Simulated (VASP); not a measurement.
These are PBEsol GGA, VASP's PBE PAW potentials (set 64) (plane waves; VASP 6.6.1) values and carry that method's errors.

VASP ran on this input.

### KPOINTS
```
k-points along high-symmetry lines
15
Line-mode
Reciprocal
  0.000000   0.000000   0.000000 ! GAMMA
  0.500000   0.000000   0.500000 ! X

  0.500000   0.000000   0.500000 ! X
  0.625000   0.250000   0.625000 ! U

  0.375000   0.375000   0.750000 ! K
  0.000000   0.000000   0.000000 ! GAMMA

  0.000000   0.000000   0.000000 ! GAMMA
  0.500000   0.500000   0.500000 ! L

  0.500000   0.500000   0.500000 ! L
  0.500000   0.250000   0.750000 ! W

  0.500000   0.250000   0.750000 ! W
  0.500000   0.000000   0.500000 ! X
```

**INCAR**
```
SYSTEM = GdS
PREC = Accurate; ENCUT = 400; LREAL = F
LASPH = T; ICHARG = 11
EDIFF = 1E-7; NELM = 100; ALGO = Normal
LMAXMIX = 6
ISMEAR = 0; SIGMA = 0.05
GGA = PS
LWAVE = F; LCHARG = F; LORBIT = 11
```

File POSCAR:
```
GdS
1
    0.0000000000     2.7544932184     2.7544932184
    2.7544932184     0.0000000000     2.7544932184
    2.7544932184     2.7544932184     0.0000000000
Gd S
1 1
Direct
  0.0000000000   0.0000000000   0.0000000000
  0.5000000000   0.5000000000   0.5000000000
```

POTCAR, in this order: Gd_3 S (PBE.64 set). Program: vasp_std. Read from the step before: CHGCAR.

The resulting files:

### OUTCAR
```
 ion  position               nearest neighbor table
   1  0.000  0.000  0.000-   2 2.75   2 2.75   2 2.75   2 2.75   2 2.75   2 2.75
   2  0.500  0.500  0.500-   1 2.75   1 2.75   1 2.75   1 2.75   1 2.75   1 2.75
  LATTYP: Found a face centered cubic cell.
 ALAT       =     5.5089864368
 Subroutine PRICEL returns:
 Original cell was already a primitive cell.
 Subroutine GETGRP returns: Found 48 space group operations
The static configuration has the point symmetry O_h .
The dynamic configuration has the point symmetry O_h .
 Subroutine INISYM returns: Found 48 space group operations
   k-points           NKPTS =     90   k-points in BZ     NKDIM =     90   number of bands    NBANDS=     11
   number of dos      NEDOS =    301   number of ions     NIONS =      2
   total plane-waves  NPLWV =  21952
   dimension x,y,z NGX =    28 NGY =   28 NGZ =   28
   dimension x,y,z NGXF=    56 NGYF=   56 NGZF=   56
   ions per type =               1   1
   PREC   = accura    normal or accurate (medium, high low for compatibility)
   ISTART =      0    job   : 0-new  1-cont  2-samecut
   ICHARG =     11    charge: 1-file 2-atom 10-const
   ISPIN  =      1    spin polarized calculation?
   LNONCOLLINEAR =      F non collinear calculations
   LSORBIT =      F    spin-orbit coupling
   INIWAV =      1    electr: 0-lowe 1-rand  2-diag
   ENCUT  =  400.0 eV  29.40 Ry    5.42 a.u.   6.35  6.35  6.35*2*pi/ulx,y,z
   NELM   =    100;   NELMIN=  2; NELMDL= -5     # of ELM steps
   EDIFF  = 0.1E-06   stopping-criterion for ELM
   LREAL  =      F    real-space projection
   NLSPLINE    = F    spline interpolate recip. space projectors
   LMAXMIX     =    6 max onsite mixed and CHGCAR
   VOSKOWN=      0    Vosko Wilk Nusair interpolation
   EDIFFG = 0.1E-05   stopping-criterion for IOM
   NSW    =      0    number of steps for IOM
   NBLOCK =      1;   KBLOCK =      1    inner block; outer block
   IBRION =     -1    ionic relax: 0-MD 1-quasi-New 2-CG
   NFREE  =      0    steps in history (QN), initial steepest desc. (CG)
   ISIF   =      2    stress and relaxation
   ISYM   =      2    0-nonsym 1-usesym 2-fastsym
   TEIN   =    0.0    initial temperature
   TEBEG  =    0.0;   TEEND  =   0.0 temperature during run
   SMASS  =  -3.00    Nose mass-parameter (am)
   PSTRESS=    0.0 pullay stress
   NELECT =      15.0000    total number of electrons
   EFERMI =   0.00;   METHOD = LEGACY
   ISMEAR =     0;   SIGMA  =   0.05  broadening in eV -4-tet -1-fermi 0-gaus
   IALGO  =     38    algorithm
   LDIAG  =      T    sub-space diagonalisation (order eigenvalues)
   IMIX   =      4    mixing-type and parameters
     AMIX     =   0.40;   BMIX     =  1.00
     AMIX_MAG =   1.60;   BMIX_MAG =  1.00
     AMIN     =   0.10
   GGA     = PS    functional components
   VOSKOWN =     0    Vosko Wilk Nusair interpolation
   LHFCALC =     F    Hartree Fock is set to
   LHFONE  =     F    Hartree Fock one center treatment
   AEXX    =    0.0000 exact exchange contribution
   IVDW    =     0    specifies the selected vdW correction
   LEPSILON=     F    determine dielectric tensor
   LRPA    =     F    only Hartree local field effects (RPA)
  energy-cutoff  :      400.00
  volume of cell :       41.80
      direct lattice vectors                 reciprocal lattice vectors
     0.000000000  2.754493218  2.754493218    -0.181521594  0.181521594  0.181521594
     2.754493218  0.000000000  2.754493218     0.181521594 -0.181521594  0.181521594
     2.754493218  2.754493218  0.000000000     0.181521594  0.181521594 -0.181521594
 k-point     1 :   0.0000 0.0000 0.0000  plane waves:     749
 k-point     2 :   0.0357 0.0000 0.0357  plane waves:     745
 k-point     3 :   0.0714 0.0000 0.0714  plane waves:     745
 k-point     4 :   0.1071 0.0000 0.1071  plane waves:     761
 k-point     5 :   0.1429 0.0000 0.1429  plane waves:     769
 k-point     6 :   0.1786 0.0000 0.1786  plane waves:     769
 k-point     7 :   0.2143 0.0000 0.2143  plane waves:     761
 k-point     8 :   0.2500 0.0000 0.2500  plane waves:     769
 k-point     9 :   0.2857 0.0000 0.2857  plane waves:     753
 k-point    10 :   0.3214 0.0000 0.3214  plane waves:     769
...
```

File OSZICAR:
```
       N       E                     dE             d eps       ncg     rms          rms(c)
DAV:   1     0.404472903027E+02    0.40447E+02   -0.58354E+03  1988   0.946E+02
DAV:   2    -0.926706731284E+01   -0.49714E+02   -0.46454E+02  2481   0.199E+02
DAV:   3    -0.122578386091E+02   -0.29908E+01   -0.28688E+01  2709   0.346E+01
DAV:   4    -0.123311157137E+02   -0.73277E-01   -0.70930E-01  2511   0.465E+00
DAV:   5    -0.123337033837E+02   -0.25877E-02   -0.23988E-02  2698   0.682E-01
DAV:   6    -0.123338844916E+02   -0.18111E-03   -0.17850E-03  2820   0.112E-01
DAV:   7    -0.123338893790E+02   -0.48874E-05   -0.48841E-05  2745   0.146E-02
DAV:   8    -0.123338897492E+02   -0.37021E-06   -0.36918E-06  2414   0.208E-03
DAV:   9    -0.123338897833E+02   -0.34181E-07   -0.35243E-07  1752   0.498E-04
   1 F= -.12333890E+02 E0= -.12331939E+02  d E =-.390113E-02
```

OUTCAR:
```
 val. band max:        6.3728526938   @ k =   0.0357   0.0000   0.0357

 cond. band min:       6.4183080127   @ k =   0.0000   0.0000   0.0000



 k-point     1 :       0.0000    0.0000    0.0000
  band No.  band energies     occupation
      1     -15.7273      2.00000
      2     -15.7273      2.00000
      3     -15.7273      2.00000
      4      -8.3771      2.00000
      5       3.3649      2.00000
      6       3.3649      2.00000
      7       3.3649      2.00000
      8       6.4183      0.73996
      9       6.4183      0.73996
     10       6.4183      0.73995
     11       7.3621      0.00000

 k-point     2 :       0.0357    0.0000    0.0357
  band No.  band energies     occupation
      1     -15.7357      2.00000
      2     -15.7294      2.00000
      3     -15.7294      2.00000
      4      -8.3534      2.00000
      5       3.1887      2.00000
      6       3.3363      2.00000
      7       3.3363      2.00000
      8       6.3729      1.65980
      9       6.4968      0.01071
     10       6.4968      0.01071
     11       7.3780      0.00000

 k-point     3 :       0.0714    0.0000    0.0714
  band No.  band energies     occupation
      1     -15.7602      2.00000
      2     -15.7357      2.00000
      3     -15.7357      2.00000
      4      -8.2852      2.00000
      5       2.7612      2.00000
      6       3.2602      2.00000
      7       3.2602      2.00000
      8       6.2441      2.00000
      9       6.7213      0.00000
     10       6.7213      0.00000
     11       7.4188      0.00000

 k-point     4 :       0.1071    0.0000    0.1071
  band No.  band energies     occupation
      1     -15.7977      2.00000
      2     -15.7458      2.00000
      3     -15.7458      2.00000
      4      -8.1815      2.00000
      5       2.2454      2.00000
      6       3.1585      2.00000
      7       3.1585      2.00000
      8       6.0511      2.00000
      9       7.0662      0.00000
     10       7.0662      0.00000
...
```

The 4f electrons are frozen in the core of the lanthanide potential, so 4f levels, which can set the real gap, and their magnetism are missing. The density is held fixed in this step, so its total energy and stress have no physical meaning.

The structure comes from a computed database's GdS entry (Fm-3m); how it stands against other phases isn't given here. It was relaxed first. The electron count is odd and the run is not spin-polarised, which forces a metal.
